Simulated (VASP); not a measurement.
OSZICAR of a VASP run on BaTiO3 (perovskite, started from the tetragonal phase, at 20 GPa):

File OSZICAR:
```
       N       E                     dE             d eps       ncg     rms          rms(c)
DAV:   1     0.496695307057E+03    0.49670E+03   -0.23917E+04  1920   0.210E+03
DAV:   2     0.901568305780E+01   -0.48768E+03   -0.48056E+03  2272   0.540E+02
DAV:   3    -0.490818880489E+02   -0.58098E+02   -0.55317E+02  2824   0.162E+02
DAV:   4    -0.515239282291E+02   -0.24420E+01   -0.24408E+01  2712   0.320E+01
DAV:   5    -0.515964390335E+02   -0.72511E-01   -0.72506E-01  2680   0.439E+00    0.265E+01
DAV:   6    -0.416495777459E+02    0.99469E+01   -0.63137E+01  2760   0.810E+01    0.110E+01
DAV:   7    -0.417303036673E+02   -0.80726E-01   -0.81023E+00  2384   0.214E+01    0.748E+00
DAV:   8    -0.417073962413E+02    0.22907E-01   -0.14788E+00  2608   0.125E+01    0.225E+00
DAV:   9    -0.416653716224E+02    0.42025E-01   -0.30605E-01  2456   0.549E+00    0.855E-01
DAV:  10    -0.416707024836E+02   -0.53309E-02   -0.13601E-01  2464   0.245E+00    0.896E-01
DAV:  11    -0.416604387450E+02    0.10264E-01   -0.72645E-02  2784   0.208E+00    0.155E-01
DAV:  12    -0.416602961093E+02    0.14264E-03   -0.24304E-03  2360   0.498E-01    0.476E-02
DAV:  13    -0.416602828572E+02    0.13252E-04   -0.38381E-04  2800   0.156E-01    0.220E-02
DAV:  14    -0.416602883922E+02   -0.55350E-05   -0.35766E-05  2448   0.519E-02    0.588E-03
DAV:  15    -0.416602891763E+02   -0.78411E-06   -0.90226E-06  2592   0.310E-02
   1 F= -.34458518E+02 E0= -.34458518E+02  d E =-.344585E+02
```

Task: Which electronic solver shows in the log?

Result: It is blocked Davidson (ALGO = Normal, or the opening steps of other solvers). The INCAR had ALGO = Normal.

Task: Can the final energy be trusted as converged?

Result: Self-consistency was reached. It stopped with EDIFF = 1E-6, NELM = 100, NSW = 40 and EDIFFG = -0.02 after 1 ionic step (PBEsol GGA, plane waves, VASP's PBE PAW potentials (set 64)).

The compound is BaTiO3 in the perovskite structure. The relaxation started from the tetragonal phase, but under the external pressure of 20 GPa, which this run also applies, the cell has become practically cubic (c/a = 0.9999). The F in the last line is therefore an enthalpy: it includes the pressure–volume term, which is why it lies above the last electronic energy of -41.660289 eV.
